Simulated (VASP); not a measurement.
# Mg31S32 (a cell with a defect) in VASP: further runs, part 3 of 4

VASP 6.6.1. Earlier steps stand in the parts before.

## 4. Single point, PBEsol

INCAR reads:

```
SYSTEM = Mg31S32
PREC = Accurate ; ENCUT = 400
EDIFF = 1E-6 ; ISMEAR = -1
SIGMA = 0.05 ; LREAL = Auto
LASPH = .TRUE. ; NELM = 120
ALGO = Normal ; ISIF = 2
LWAVE = .FALSE. ; LCHARG = .TRUE.
GGA = PS ; LELF = .TRUE.
LVHAR = .TRUE. ; NELECT = 256.0
ISYM = -1 ; NBANDS = 164
GGA_COMPAT = .FALSE.
```

KPOINTS reads:

```
explicit points
1
Reciprocal
  0.25000000   0.25000000   0.25000000 1
```

POSCAR reads:

```
Mg31S32
1.0
   10.3639610000      0.0000000000      0.0000000000
    0.0000000000     10.3639610000      0.0000000000
    0.0000000000      0.0000000000     10.3639610000
S Mg
32 31
Direct
    0.2490310000      0.0002370000      0.0002070000
    0.2471980000      0.0002720000      0.5002300000
    0.2472070000      0.5002220000      0.0002630000
    0.2401350000      0.5002700000      0.5002580000
    0.7515740000      0.0001470000      0.0001120000
    0.7532810000      0.0001300000      0.5000790000
    0.7532790000      0.5001770000      0.0001270000
    0.7603710000      0.5001570000      0.5001180000
    0.0003530000      0.2490070000      0.0003440000
    0.0003160000      0.2470790000      0.5003340000
    0.0001730000      0.7514770000      0.0001310000
    0.0002430000      0.7532090000      0.5001610000
    0.5003470000      0.2471090000      0.0003370000
    0.5003520000      0.2400750000      0.5003790000
    0.5002290000      0.7532150000      0.0001540000
    0.5000810000      0.7603050000      0.5000870000
    0.0003790000      0.0003790000      0.2489480000
    0.0002350000      0.0000970000      0.7514100000
    0.0002820000      0.5002950000      0.2471850000
    0.0002110000      0.5001810000      0.7533170000
    0.5003320000      0.0002970000      0.2471090000
    0.5002290000      0.0001700000      0.7532100000
    0.5003670000      0.5003510000      0.2400890000
    0.5001790000      0.5001260000      0.7602950000
    0.2494770000      0.2494430000      0.2493960000
    0.2492960000      0.2492370000      0.7512330000
    0.2493140000      0.7512770000      0.2492290000
    0.2492660000      0.7511170000      0.7511730000
    0.7513060000      0.2492730000      0.2493400000
    0.7512270000      0.2491750000      0.7512080000
    0.7512780000      0.7511470000      0.2491630000
    0.7509960000      0.7510200000      0.7509310000
    0.0003030000      0.0002600000      0.0001870000
    0.0002210000      0.0001470000      0.5001780000
    0.0002330000      0.5002770000      0.0002710000
    0.0002460000      0.5000730000      0.5003230000
    0.5003120000      0.0001610000      0.0001650000
    0.5001730000      0.0001870000      0.5001280000
    0.5001970000      0.5001560000      0.0001940000
    0.2515170000      0.2513960000      0.0003400000
    0.2551280000      0.2550230000      0.5003540000
    0.2513700000      0.7490110000      0.0002440000
    0.2548300000      0.7455310000      0.5001770000
    0.7491570000      0.2514030000      0.0003240000
    0.7455680000      0.2549040000      0.5002940000
    0.7490310000      0.7489980000      0.0000290000
    0.7452710000      0.7453680000      0.5000240000
    0.2515190000      0.0003810000      0.2513490000
    0.2514070000      0.0001930000      0.7490830000
    0.2551660000      0.5004030000      0.2550800000
    0.2549860000      0.5002090000      0.7454580000
    0.7491880000      0.0002540000      0.2512730000
    0.7491040000      0.0001270000      0.7489530000
    0.7456140000      0.5002140000      0.2548850000
    0.7453490000      0.5000770000      0.7452810000
    0.0004200000      0.2515170000      0.2515400000
    0.0002710000      0.2513460000      0.7492350000
    0.0003040000      0.7491550000      0.2513570000
    0.0001050000      0.7489770000      0.7489820000
    0.5004250000      0.2552140000      0.2552590000
    0.5002580000      0.2549210000      0.7456570000
    0.5003110000      0.7456040000      0.2549200000
    0.5000800000      0.7453750000      0.7453230000
```

Potentials or basis: VASP PAW PBE potentials, release 64 (S, Mg).

The run is started by

```
$ cat potpaw_PBE.64/S/POTCAR potpaw_PBE.64/Mg/POTCAR > POTCAR
$ mpirun -np 1 vasp_std > vasp.out
```

OUTCAR:

```text
SYSTEM = Mg31S32
   PREC = Accurate
   ENCUT = 400
   EDIFF = 1E-6
   ISMEAR = -1
   LREAL = Auto
   LASPH = .TRUE.
   NELM = 120
   ISIF = 2
   GGA = PS
   NELECT = 256.0
   ISYM = -1

 ion  position               nearest neighbor table
   1  0.249  0.000  0.000-  33 2.58  49 2.60  48 2.60  40 2.60  42 2.60  37 2.60
   2  0.247  0.000  0.500-  34 2.56  49 2.58  48 2.58  38 2.62  43 2.64  41 2.64
   3  0.247  0.500  0.000-  35 2.56  42 2.58  40 2.58  39 2.62  51 2.64  50 2.64
   4  0.240  0.500  0.500-  36 2.49  50 2.55  51 2.55  43 2.55  41 2.55
   5  0.752  0.000  0.000-  33 2.58  46 2.60  53 2.60  52 2.60  37 2.60  44 2.60
   6  0.753  0.000  0.500-  34 2.56  52 2.58  53 2.58  38 2.62  47 2.64  45 2.64
   7  0.753  0.500  0.000-  35 2.56  44 2.58  46 2.58  39 2.62  54 2.64  55 2.64
   8  0.760  0.500  0.500-  36 2.49  55 2.55  47 2.55  54 2.55  45 2.55
   9  0.000  0.249  0.000-  33 2.58  57 2.60  40 2.60  44 2.60  56 2.60  35 2.60
  10  0.000  0.247  0.500-  34 2.56  56 2.58  57 2.58  36 2.62  45 2.64  41 2.64
  11  0.000  0.751  0.000-  33 2.58  46 2.60  59 2.60  35 2.60  42 2.60  58 2.60
  12  0.000  0.753  0.500-  34 2.56  58 2.58  59 2.58  36 2.62  43 2.64  47 2.64
  13  0.500  0.247  0.000-  37 2.56  44 2.58  40 2.58  39 2.62  61 2.64  60 2.64
  14  0.500  0.240  0.500-  38 2.49  60 2.55  45 2.55  41 2.55  61 2.55
  15  0.500  0.753  0.000-  37 2.56  46 2.58  42 2.58  39 2.62  62 2.64  63 2.64
  16  0.500  0.760  0.500-  38 2.49  62 2.55  47 2.55  63 2.55  43 2.55
  17  0.000  0.000  0.249-  33 2.58  56 2.60  48 2.60  52 2.60  34 2.60  58 2.60
[... 47 lines left out ...]
  55  0.745  0.500  0.745-   8 2.55  24 2.55  30 2.60  32 2.60   7 2.64  20 2.64  45 3.59  61 3.59
                            47 3.59  63 3.60
  56  0.000  0.252  0.252-  19 2.58  10 2.58  25 2.58  29 2.58  17 2.60   9 2.60  36 3.64
  57  0.000  0.251  0.749-  20 2.58  10 2.58  26 2.58  30 2.58   9 2.60  18 2.60  36 3.65
  58  0.000  0.749  0.251-  12 2.58  19 2.58  27 2.58  31 2.58  17 2.60  11 2.60  36 3.65
  59  0.000  0.749  0.749-  20 2.58  12 2.58  32 2.58  28 2.58  18 2.60  11 2.60  36 3.65
  60  0.500  0.255  0.255-  14 2.55  23 2.55  29 2.60  25 2.60  21 2.64  13 2.64  45 3.59  54 3.59
                            41 3.59  50 3.59
  61  0.500  0.255  0.746-  24 2.55  14 2.55  26 2.60  30 2.60  13 2.64  22 2.64  55 3.59  41 3.59
                            51 3.60  45 3.60
  62  0.500  0.746  0.255-  16 2.55  23 2.55  31 2.60  27 2.60  21 2.64  15 2.64  47 3.59  50 3.59
                            54 3.60  43 3.60
  63  0.500  0.745  0.745-  16 2.55  24 2.55  28 2.60  32 2.60  22 2.64  15 2.64  51 3.59  43 3.59
                            47 3.59  55 3.60

IMPORTANT INFORMATION: All symmetrisations will be switched off!
NOSYMM: (Re-)initialisation of all symmetry stuff for point group C_1.

----------------------------------------------------------------------------------------

                                     Primitive cell

  volume of cell :    1113.2105

  direct lattice vectors                    reciprocal lattice vectors
    10.363961000  0.000000000  0.000000000     0.096488206  0.000000000  0.000000000
     0.000000000 10.363961000  0.000000000     0.000000000  0.096488206  0.000000000
     0.000000000  0.000000000 10.363961000     0.000000000  0.000000000  0.096488206

  length of vectors
    10.363961000 10.363961000 10.363961000     0.096488206  0.096488206  0.096488206

  position of ions in fractional coordinates (direct lattice)
     0.249031000  0.000237000  0.000207000
     0.247198000  0.000272000  0.500230000
     0.247207000  0.500222000  0.000263000
     0.240135000  0.500270000  0.500258000
     0.751574000  0.000147000  0.000112000
     0.753281000  0.000130000  0.500079000
[... 55 lines left out ...]
     0.500311000  0.745604000  0.254920000
     0.500080000  0.745375000  0.745323000

  ion indices of the primitive-cell ions
   primitive index   ion index
                 1           1
                 2           2
                 3           3
                 4           4
                 5           5
                 6           6
[... 76 lines left out ...]
   NGXF,Y,Z  is equivalent  to a cutoff of  22.46, 22.46, 22.46 a.u.
 SYSTEM =  Mg31S32
   PREC   = accura    normal or accurate (medium, high low for compatibility)
   ISTART =      0    job   : 0-new  1-cont  2-samecut
   ICHARG =      2    charge: 1-file 2-atom 10-const
   ISPIN  =      1    spin polarized calculation?
   LNONCOLLINEAR =      F non collinear calculations
   LSORBIT =      F    spin-orbit coupling
   LASPH  =      T    aspherical Exc in radial PAW
   ENCUT  =  400.0 eV  29.40 Ry    5.42 a.u.  16.90 16.90 16.90*2*pi/ulx,y,z
   NELM   =    120;   NELMIN=  2; NELMDL= -5     # of ELM steps
   EDIFF  = 0.1E-05   stopping-criterion for ELM
   LREAL  =      T    real-space projection
   EDIFFG = 0.1E-04   stopping-criterion for IOM
   NSW    =      0    number of steps for IOM
   IBRION =     -1    ionic relax: 0-MD 1-quasi-New 2-CG
   NFREE  =      0    steps in history (QN), initial steepest desc. (CG)
   ISIF   =      2    stress and relaxation
   ISYM   =     -1    0-nonsym 1-usesym 2-fastsym
   POTIM  = 0.5000    time-step for ionic-motion
   TEBEG  =    0.0;   TEEND  =   0.0 temperature during run
   PSTRESS=    0.0 pullay stress
   NELECT =     256.0000    total number of electrons
   NUPDOWN=      -1.0000    fix difference up-down
   EMIN   =  10.00;   EMAX   =-10.00  energy-range for DOS
   EFERMI =   0.00;   METHOD = LEGACY
   ISMEAR =    -1;   SIGMA  =   0.05  broadening in eV -4-tet -1-fermi 0-gaus
   EFERMI_NEDOS =   21; number of points for ismear=-14 and -15
   IALGO  =     38    algorithm
   IMIX   =      4    mixing-type and parameters
     AMIX     =   0.40;   BMIX     =  1.00
     AMIX_MAG =   1.60;   BMIX_MAG =  1.00
  volume/ion in A,a.u.               =      17.67       119.24
  Fermi-wavevector in a.u.,A,eV,Ry     =   1.002988  1.895372 13.687255  1.005985
  Thomas-Fermi vector in A             =   2.135511
   LORBIT       =      0    0 simple, 1 ext, 2 COOP (PROOUT), +10 PAW based schemes
   GGA     = PS    functional components
   LHFCALC =     F    Hartree Fock is set to
   AEXX    =    0.0000 exact exchange contribution
   IVDW    =     0    specifies the selected vdW correction
   LEPSILON=     F    determine dielectric tensor
   LRPA    =     F    only Hartree local field effects (RPA)
 non-spin polarized calculation
  energy-cutoff  :      400.00
  volume of cell :     1113.21
 maximum number of plane-waves:     20186
 NGX is ok and might be reduce to    70
   NGX = 33   NGY = 33   NGZ = 33

 number of electron     255.9999942 magnetization

 Free energy of the ion-electron system (eV)
  ---------------------------------------------------
  ext. energy  EPLUGINS =         0.00000000
  ---------------------------------------------------
  free energy    TOTEN  =      -275.92453382 eV

  energy without entropy =     -275.92453382  energy(sigma->0) =     -275.92453382

 E-fermi :   4.8808     XC(G=0):  -9.8453

 val. band max:        3.6292166708   @ k =   0.2500   0.2500   0.2500
 cond. band min:       6.9080916002   @ k =   0.2500   0.2500   0.2500
 fundamental gap:      3.2788749294
 Fermi energy:         4.8807993259

 k-point     1 :       0.2500    0.2500    0.2500
  band No.  band energies     occupation
      1      -8.9789      2.00000
      2      -8.5995      2.00000
      3      -8.5993      2.00000
      4      -8.5527      2.00000
      5      -8.2633      2.00000
      6      -8.2632      2.00000
[... 132 lines left out ...]
    139       8.2675      0.00000
    140       8.3283      0.00000
 [bands above 140 left out]

------------------------ aborting loop because EDIFF is reached ----------------------------------------

  FORCE on cell =-STRESS in cart. coord.  units (eV):
  Direction    XX          YY          ZZ          XY          YZ          ZX
  --------------------------------------------------------------------------------------
  -------------------------------------------------------------------------------------
  Total       16.1467732     16.1467847     16.1460126     -2.7280241     -2.7338202     -2.7272245
  in kB       23.2390847     23.2391011     23.2379899     -3.9262819     -3.9346238     -3.9251310
  external PRESSURE =      23.2387252 kB  Pullay stress =       0.0000000 kB

 VOLUME and BASIS-vectors are now :
 -----------------------------------------------------------------------------
  energy-cutoff  :      400.00
  volume of cell :     1113.21
      direct lattice vectors                 reciprocal lattice vectors
    10.363961000  0.000000000  0.000000000     0.096488206  0.000000000  0.000000000
     0.000000000 10.363961000  0.000000000     0.000000000  0.096488206  0.000000000
     0.000000000  0.000000000 10.363961000     0.000000000  0.000000000  0.096488206

 POSITION                                       TOTAL-FORCE (eV/Angst)
 -----------------------------------------------------------------------------------
      2.58095      0.00246      0.00215        -0.000111      0.001279      0.002280
      2.56195      0.00282      5.18436        -0.004082     -0.003947     -0.000459
      2.56204      5.18428      0.00273        -0.003925      0.000749     -0.003367
      2.48875      5.18478      5.18465         0.018707     -0.002747     -0.000654
      7.78928      0.00152      0.00116        -0.001625      0.001223      0.000562
      7.80697      0.00135      5.18280         0.004052      0.003308      0.002278
[... 55 lines left out ...]
      5.18520      7.72741      2.64198        -0.000346     -0.005518      0.002909
      5.18281      7.72504      7.72450        -0.000717     -0.007634     -0.007094
 -----------------------------------------------------------------------------------
    total drift:                               -0.008858     -0.005493     -0.004984

  FREE ENERGIE OF THE ION-ELECTRON SYSTEM (eV)
  ---------------------------------------------------
  free  energy   TOTEN  =      -275.9245338212 eV

  energy  without entropy=     -275.9245338211  energy(sigma->0) =     -275.92453382
```

It took 5.7 min on 1 thread of Intel Xeon Platinum 8259CL at 2.50GHz (Skylake/Cascade Lake), shared host; peak memory 0.69 GiB.

What came out:

```yaml
Free_energy: -275.9245 eV
Largest_force: 0.020 eV/Å
```

Forces on the atoms (eV/Å):
```
S    0.000  0.001  0.002
S   -0.004 -0.004  0.000
S   -0.004  0.001 -0.003
S    0.019 -0.003 -0.001
S   -0.002  0.001  0.001
S    0.004  0.003  0.002
S    0.004 -0.001  0.003
S   -0.019 -0.001  0.002
S    0.000 -0.002  0.000
S   -0.004  0.000  0.000
S    0.001  0.000  0.001
S    0.000  0.005  0.000
S   -0.001 -0.001 -0.004
S   -0.002  0.020 -0.002
S   -0.001  0.006  0.003
S    0.003 -0.019  0.003
S    0.000 -0.003  0.000
S   -0.001  0.002  0.003
S   -0.001  0.000 -0.003
S    0.002 -0.002  0.002
S    0.000 -0.003 -0.003
S    0.000  0.002  0.005
S   -0.002 -0.002  0.020
S    0.001  0.001 -0.018
S   -0.002 -0.003 -0.002
S   -0.003 -0.002  0.006
S   -0.003  0.004 -0.003
S   -0.006  0.006  0.004
S    0.004 -0.002 -0.005
S    0.004 -0.003  0.004
S    0.002  0.007 -0.004
S    0.006  0.004  0.006
Mg  -0.001 -0.002  0.000
Mg   0.000  0.000  0.000
Mg   0.000 -0.002 -0.002
Mg   0.000  0.004 -0.004
Mg  -0.001  0.000 -0.001
Mg   0.002  0.000  0.002
Mg   0.002  0.001  0.000
Mg   0.002  0.004  0.000
Mg   0.007  0.008  0.001
Mg   0.004 -0.001 -0.002
Mg   0.007 -0.005  0.002
Mg  -0.003  0.000 -0.002
Mg  -0.004  0.005 -0.001
Mg  -0.003 -0.003  0.002
Mg  -0.004 -0.007 -0.001
Mg   0.002 -0.001  0.005
Mg   0.003  0.000 -0.004
Mg   0.006  0.000  0.007
Mg   0.004  0.000 -0.003
Mg  -0.003 -0.002  0.003
Mg  -0.005 -0.001 -0.004
Mg  -0.004  0.001  0.005
Mg  -0.006 -0.001 -0.006
Mg  -0.001  0.002  0.001
Mg   0.000  0.002 -0.005
Mg  -0.001 -0.004  0.002
Mg   0.002 -0.003 -0.003
Mg   0.001  0.004  0.004
Mg   0.000  0.003 -0.006
Mg   0.000 -0.006  0.003
Mg  -0.001 -0.008 -0.007
```

Levels at points of the mesh, in eV from the Fermi level:
| k point | band 125 | band 126 | band 127 | band 128 | band 129 | band 130 | band 131 | band 132 |
| --- | --- | --- | --- | --- | --- | --- | --- | --- |
| (0.25, 0.25, 0.25) | -1.37 | -1.37 | -1.25 | -1.25 | 2.03 | 2.03 | 2.32 | 3.17 |

Caveat: the cell carries a net charge on a neutralising background, which shifts energy and pressure; the cell is charged against a uniform background, so pressure and absolute levels hang on convention; the PAW data sets were made with another functional, which shifts forces and pressure a little.

(Part 3 of 4 ends here.)
